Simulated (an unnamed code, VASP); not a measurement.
## Cross-check of H4C9 (armchair C ribbon N=9 H2 edges) between VASP and the unnamed code

One calculation is typed for both programs; each brings its own data sets. How far apart do they land? Of the first pair: The structure shown is the start of the unnamed-code relaxation below; VASP solves that cell, so the two are compared at the walk's first step.

Method: plane waves, with VASP 6.6.1 beside it; PBE, in the unnamed code.

## 1. Starting point

The cell holds 26 atoms: 18 C and 8 H. Cell: a = 17.981 Å, b = 8.760 Å, c = 4.043 Å, α = 90.0°, β = 90.0°, γ = 90.0°. Vacuum lies along a and b. The structure's axis is c.

## 2. The unnamed code: relaxation, PBE

The unnamed code runs on its default PAW (the set named soft_2) files.

The two programs are compared at the cell with which this relaxation starts, whose forces are those of its first step.

Contents of input.yaml:

```yaml
crystal:
  lattice:
    - [17.981, 0.0, 0.0]
    - [0.0, 8.76, 0.0]
    - [0.0, 0.0, 4.0431186514]
  atoms:
    - { symbol: C, position: [0.22107549, 0.5, 0.989100459] }
    - { symbol: C, position: [0.36286925, 0.5, 0.9987693] }
    - { symbol: C, position: [0.5, 0.5, 0.001315466] }
    - { symbol: C, position: [0.63713075, 0.5, 0.9987693] }
    - { symbol: C, position: [0.77892451, 0.5, 0.989100459] }
    - { symbol: C, position: [0.22107549, 0.5, 0.344232874] }
    - { symbol: C, position: [0.36286925, 0.5, 0.334564034] }
    - { symbol: C, position: [0.5, 0.5, 0.332017867] }
    - { symbol: C, position: [0.63713075, 0.5, 0.334564034] }
    - { symbol: C, position: [0.77892451, 0.5, 0.344232874] }
    - { symbol: H, position: [0.189060167, 0.599147151, 0.427835151] }
    - { symbol: H, position: [0.189060167, 0.400852849, 0.427835151] }
    - { symbol: H, position: [0.810939833, 0.599147151, 0.427835151] }
    - { symbol: H, position: [0.810939833, 0.400852849, 0.427835151] }
    - { symbol: C, position: [0.295270415, 0.5, 0.505083056] }
    - { symbol: C, position: [0.431258072, 0.5, 0.499914864] }
    - { symbol: C, position: [0.568741928, 0.5, 0.499914864] }
    - { symbol: C, position: [0.704729585, 0.5, 0.505083056] }
    - { symbol: C, position: [0.295270415, 0.5, 0.828250277] }
    - { symbol: C, position: [0.431258072, 0.5, 0.83341847] }
    - { symbol: C, position: [0.568741928, 0.5, 0.83341847] }
    - { symbol: C, position: [0.704729585, 0.5, 0.828250277] }
    - { symbol: H, position: [0.189060167, 0.599147151, 0.905498182] }
    - { symbol: H, position: [0.189060167, 0.400852849, 0.905498182] }
    - { symbol: H, position: [0.810939833, 0.599147151, 0.905498182] }
    - { symbol: H, position: [0.810939833, 0.400852849, 0.905498182] }
kpoints:
  mp_grid: { grid: [1, 1, 15] }
  band_path: { path: ["Γ", Z], npoints: 50 }
scf:
  occupations: { method: fermi_dirac, width: 0.05 }
hamiltonian:
  xc: pbe
relax:
  max_steps: 40
  f_tol: 0.02
output:
  stress: true
```

Launch:

```console
$ dft run input.yaml --threads 8 --pin off --max-ram 16384MiB --backend cpu --events-out ev --progress --plain --runs-dir out
```

Numbers of over 12 decimals in the logs are rounded to 6 here.

Log:

```text
Warning: output.stress: scf.convergence.dr2_threshold = 1e-7 eV (the SCF's general default) is looser than the 2.6e-9 eV advised for a printed stress (1e-10 eV for each atom of the cell: 26). What an SCF threshold leaves in a stress goes as its square root, and in the free energy as the threshold itself, and one threshold admits the most on a small cell: [figures from the program's tests cut] Every solve of this run  [...]
Engine: dft, x86_64-unknown-linux-gnu
Pseudopotentials: kind: paw
Pseudopotential: C, paw, valence charge 4, recommended cutoff 420 eV (normal), C.paw
Pseudopotential: H, paw, valence charge 1, recommended cutoff 420 eV (normal), H.paw
Functional definition: PBE
  parameter kappa = 0.804
  parameter beta = 0.066725
  exchange = pbe_x(kappa = kappa, mu = beta*pi^2/3)
  correlation = pbe_c(beta = beta)
Crystal: 26 atoms, lattice volume = 636.846 Å³
Basis set: ecut = 420 eV, 12413 PW (Γ), exchange–correlation on 250×120×60 points (8 copies of the dense FFT grid, shifted against one another)
Bands: 66, of which v1, the nominal top of the filled ones, is band 40 counted from 1 (39 counted from 0)
Symmetry: 8 space group operations
Space group: Pmmm (ITA 47), of the structure as read, at distance tolerance 8.6e-5 Å
k-points: 8 of 15
Non-local potential: C, projectors of the file, l = 0: 2, l = 1: 2, l = 2: 1
Non-local potential: H, projectors of the file, l = 0: 2, l = 1: 1
PAW form: soft (Blöchl's): semilocal exchange-correlation on the pseudo side does not see the compensation charge
PAW one-centre angular grid: C, 110 points (default); XC on 64 Gauss nodes
PAW one-centre angular grid: H, 110 points (default); XC on 64 Gauss nodes
Initial density: superposition of atomic densities (neutral atoms: chi_scale 0, normalization atom), corrected by the library's trained network
Initial wavefunctions: pseudopotential atomic-orbital guess
Functional: x = pbe(κ = 0.804, μ = 0.219515), c = pbe(β = 0.066725)
SCF iter   1: F=—  HF=-4642.382883 eV  |F-HF|=—  |Δ(HF+E_count)|=         —  Δρ=3.24e-3  dr2=2.22e-1  ethr=1.77e-3  ⟨swp⟩=9.4  Hψ=3084  notcnv=0  defer=111
preconditioner: auto → Resta (q_TF=auto, 1.931 Å⁻¹)  ε∞=1.8  [insulator: Δε(μ)=1.134 eV  Ē_g=14.526 eV  σ=0.050 eV  W_gap=1.00  n_scr=80 (ndim 8)  ℏωp=13.2 eV  f_vac=0.648  D(μ)=0.00/eV (n_scr^D=0)  ε∞_Penn≈1.8  vacuum switching on, ρ_ref=1.5e-2 e/Å³]
SCF iter   2: F=—  HF=-4642.319891 eV  |F-HF|=—  |Δ(HF+E_count)|=   6.30e-2  Δρ=2.09e-3  dr2=3.32e-2  ethr=2.78e-4  ⟨swp⟩=2.4  Hψ=790  notcnv=0  defer=151
SCF iter   3: F=—  HF=-4642.317255 eV  |F-HF|=—  |Δ(HF+E_count)|=   2.64e-3  Δρ=7.98e-4  dr2=8.63e-3  ethr=4.15e-5  ⟨swp⟩=2.2  Hψ=654  notcnv=0  defer=151
SCF iter   4: F=—  HF=-4642.317667 eV  |F-HF|=—  |Δ(HF+E_count)|=   4.12e-4  Δρ=4.02e-4  dr2=2.86e-3  ethr=1.08e-5  ⟨swp⟩=2.1  Hψ=794  notcnv=0  defer=151
SCF iter   5: F=—  HF=-4642.317460 eV  |F-HF|=—  |Δ(HF+E_count)|=   2.07e-4  Δρ=1.09e-4  dr2=8.37e-5  ethr=3.57e-6  ⟨swp⟩=2.2  Hψ=637  notcnv=0  defer=151
SCF iter   6: F=-4642.317485 eV  HF=-4642.317486 eV  |F-HF|=7.18e-7  |Δ(HF+E_count)|=   2.60e-5  Δρ=3.88e-5  dr2=8.53e-6  ethr=1.25e-8  ⟨swp⟩=3.0  Hψ=1931  notcnv=0
SCF 1 converged in 6 iterations: F = -4642.317485 eV  dr2 = 8.53e-6
  greatest PAW one-centre occupation: 0.692 electrons in one spin orbital (limit 2), on the C atom at site 18 (counted from 0), in its partial waves of l = 0
relax step   1: F+E_penalty+E_count = -4642.31748489 eV  Δ(F+E_penalty+E_count) = +0.000e0 eV  max|allowed force component| = 2.409e0 eV/Å  Δτ_max = 0.0000 Å  (6 SCF iters, dr2 threshold 1.00e-5 eV, accepted)
Initial density: handed on by an earlier stage of this run
Initial wavefunctions: those handed on with the density
iter 1 solved again at ethr=3.04e-4 eV; its pass at ethr=3.10e-3 eV (dr2=2.43e-1 eV) is discarded
SCF iter   1: F=—  HF=-4642.693349 eV  |F-HF|=—  |Δ(HF+E_count)|=         —  Δρ=7.94e-3  dr2=2.41e-1  ethr=3.04e-4  ⟨swp⟩=1.0  Hψ=1955  notcnv=0  defer=151
[...]
iter 1 solved again at ethr=1.99e-9 eV; its pass at ethr=3.10e-3 eV (dr2=1.59e-6 eV) is discarded
SCF iter   1: F=—  HF=-4642.674051 eV  |F-HF|=—  |Δ(HF+E_count)|=         —  Δρ=1.28e-5  dr2=1.59e-6  ethr=1.99e-9  ⟨swp⟩=1.0  Hψ=1285  notcnv=0  defer=145
preconditioner: auto → Resta (q_TF=auto, 1.931 Å⁻¹)  ε∞=1.9  [insulator: Δε(μ)=1.305 eV  Ē_g=14.162 eV  σ=0.050 eV  W_gap=1.00  n_scr=80 (ndim 8)  ℏωp=13.2 eV  f_vac=0.652  D(μ)=0.00/eV (n_scr^D=0)  ε∞_Penn≈1.9  vacuum switching on, ρ_ref=1.5e-2 e/Å³]
SCF iter   2: F=—  HF=-4642.674153 eV  |F-HF|=—  |Δ(HF+E_count)|=   1.02e-4  Δρ=7.41e-6  dr2=6.51e-7  ethr=1.99e-9  ⟨swp⟩=2.0  Hψ=684  notcnv=0  defer=145
SCF iter   3: F=-4642.674153 eV  HF=-4642.674153 eV  |F-HF|=1.18e-8  |Δ(HF+E_count)|=   1.11e-7  Δρ=4.36e-6  dr2=4.29e-8  ethr=1.25e-10  ⟨swp⟩=3.5  Hψ=1716  notcnv=0
SCF 5 converged in 3 iterations: F = -4642.674153 eV  dr2 = 4.29e-8
relax step   5: F+E_penalty+E_count = -4642.67415270 eV  Δ(F+E_penalty+E_count) = -1.007e-6 eV  max|allowed force component| = 1.144e-2 eV/Å  Δτ_max = 0.0000 Å  (3 SCF iters, accepted)
NSCF: frozen V_eff on 8 k-points
the band table was solved once a step of the walk had ended and its energy, with any forces and stress, was formed, with the checks that follow a solve (3990 applications of the Hamiltonian). They found nothing against the state; the energy, forces and stress were not computed again (output.eigenvalues in the input reference)
NSCF: frozen V_eff on 51 k-points
SCF converged after 3 iterations
Free energy (F): -4642.674153 eV
Harris-Foulkes:  -4642.674153 eV  (|F-HF|=1.18e-8)
Internal energy: -4642.674152 eV  (E = F + TS)
E sigma→0 (E₀):  -4642.674153 eV
Entropy (-TS):   -0.000000 eV (-0.000 meV/atom)
Fermi energy:    -0.260327 eV
--- Per-component energies (eV) ---
  E_band       = -764.030600
  E_kinetic    = 1786.233636
  E_local      = -16143.359231  (includes V_loc(G=0)·N_el)
  E_nonlocal   = 511.495318
  E_hartree    = 7195.107395
  E_xc         = -946.723160
  E_vxc        = -1176.470821  (∫ρ·V_xc dr)
  E_paw        = -1796.017439  (= ΣΔE_a)
  E_vpaw       = -132.134802  (= ΣTr[D̂ρ^β])
  E_aug_tail   = -0.010927  (compensation charges beyond the density's cutoff)
  E_ewald      = 4750.600256
  E_smearing   = -0.000000  (= −TS)
  E_closure    = -0.000000  (closes the sum)
  Σ components = -4642.674153   (vs F -4642.674153, Δ=0.00e0)
--- Forces (eV/Å), atoms counted from 1 ---
  atom   1  C     -0.00724265     0.00000000    -0.00995461
  atom   2  C     -0.00588592    -0.00000000     0.00316948
  atom   3  C     -0.00000000    -0.00000000     0.00707361
  atom   4  C      0.00588592     0.00000000     0.00316948
  atom   5  C      0.00724265     0.00000000    -0.00995461
  atom   6  C     -0.00724265    -0.00000000     0.00995461
  atom   7  C     -0.00588592    -0.00000000    -0.00316948
  atom   8  C      0.00000000     0.00000000    -0.00707361
  atom   9  C      0.00588592     0.00000000    -0.00316948
  atom  10  C      0.00724265    -0.00000000     0.00995461
  atom  11  H      0.00373281    -0.00609033    -0.01040666
  atom  12  H      0.00373281     0.00609033    -0.01040666
  atom  13  H     -0.00373281    -0.00609033    -0.01040666
  atom  14  H     -0.00373281     0.00609033    -0.01040666
  atom  15  C      0.00213419     0.00000000    -0.00965013
  atom  16  C     -0.00144815    -0.00000000    -0.01143755
  atom  17  C      0.00144815     0.00000000    -0.01143755
  atom  18  C     -0.00213419     0.00000000    -0.00965013
  atom  19  C      0.00213419    -0.00000000     0.00965013
  atom  20  C     -0.00144815    -0.00000000     0.01143755
  atom  21  C      0.00144815     0.00000000     0.01143755
  atom  22  C     -0.00213419    -0.00000000     0.00965013
  atom  23  H      0.00373281    -0.00609033     0.01040666
  atom  24  H      0.00373281     0.00609033     0.01040666
  atom  25  H     -0.00373281    -0.00609033     0.01040666
  atom  26  H     -0.00373281     0.00609033     0.01040666
  max |Σ_I F_I| component: 2.60e-18 eV/Å
--- Stress (GPa, compression-positive) ---
        0.001000      -0.000000       0.000000
       -0.000000      -0.006461      -0.000000
        0.000000      -0.000000      14.985882
  P = ⅓ Tr σ = 4.9935 GPa (49.935 kbar)
--- Band table (eV; the first three rows and the last of 8) ---
  k-point 0: bands = [... 36 lower, -3.3851, -1.9534, -1.3691, -0.9126, 0.3920, 0.8138, 1.2885, 1.2940, ... 22 higher]
  k-point 1: bands = [... 36 lower, -3.3574, -2.1743, -1.4278, -1.2255, 0.7068, 0.8420, 1.3277, 1.5448, ... 22 higher]
  k-point 2: bands = [... 36 lower, -3.2843, -2.6964, -1.8125, -1.6002, 0.9295, 1.2978, 1.4455, 1.8592, ... 22 higher]
  k-point 7: bands = [... 36 lower, -4.7449, -3.9029, -3.3508, -2.7634, 1.4037, 2.3110, 2.7535, 3.1714, ... 22 higher]
--- Relaxed structure (5 steps of the walk, 5 accepted, 0 SCFs on fresh bases) ---
  F+E_penalty+E_count = -4642.67415270 eV   max|allowed force component| = 1.144e-2 eV/Å
  atoms:
    - { symbol: C, position: [0.217326, 0.500000, 0.984172] }
    - { symbol: C, position: [0.361347, 0.500000, 0.996479] }
    - { symbol: C, position: [0.5, 0.500000, -0.00164145] }
    - { symbol: C, position: [0.638653, 0.500000, 0.996479] }
    - { symbol: C, position: [0.782674, 0.500000, 0.984172] }
    - { symbol: C, position: [0.217326, 0.500000, 0.349162] }
    - { symbol: C, position: [0.361347, 0.500000, 0.336855] }
    - { symbol: C, position: [0.5, 0.500000, 0.334975] }
    - { symbol: C, position: [0.638653, 0.500000, 0.336855] }
    - { symbol: C, position: [0.782674, 0.500000, 0.349162] }
    - { symbol: H, position: [0.186108, 0.599193, 0.442211] }
    - { symbol: H, position: [0.186108, 0.400807, 0.442211] }
    - { symbol: H, position: [0.813892, 0.599193, 0.442211] }
    - { symbol: H, position: [0.813892, 0.400807, 0.442211] }
    - { symbol: C, position: [0.292496, 0.500000, 0.500373] }
    - { symbol: C, position: [0.430403, 0.500000, 0.497224] }
    - { symbol: C, position: [0.569597, 0.500000, 0.497224] }
    - { symbol: C, position: [0.707504, 0.500000, 0.500373] }
    - { symbol: C, position: [0.292496, 0.500000, 0.832960] }
    - { symbol: C, position: [0.430403, 0.500000, 0.836109] }
    - { symbol: C, position: [0.569597, 0.500000, 0.836109] }
    - { symbol: C, position: [0.707504, 0.500000, 0.832960] }
    - { symbol: H, position: [0.186108, 0.599193, 0.891122] }
    - { symbol: H, position: [0.186108, 0.400807, 0.891122] }
    - { symbol: H, position: [0.813892, 0.599193, 0.891122] }
    - { symbol: H, position: [0.813892, 0.400807, 0.891122] }
```

Wall time 58 s (8 threads of Intel Xeon at 2.50GHz (Skylake/Cascade Lake), shared host); peak memory 2.4 GiB.

(Part 1 of 3 ends here.)

[Lines on the potential files, build, host, timing and source positions are cut from VASP's logs without a mark.]

[Logs are printed without paths, hosts, clocks, repeated set-up lines and the standing remarks that a program may print on its own settings, such as how far it seeks lower states.]

[Hosts, paths, dates, database ids (printed as entryN), source tags and the programs' standing remarks are cut or masked in the printed files.]

[VASP runs that did not converge can be left out without a line of their own.]
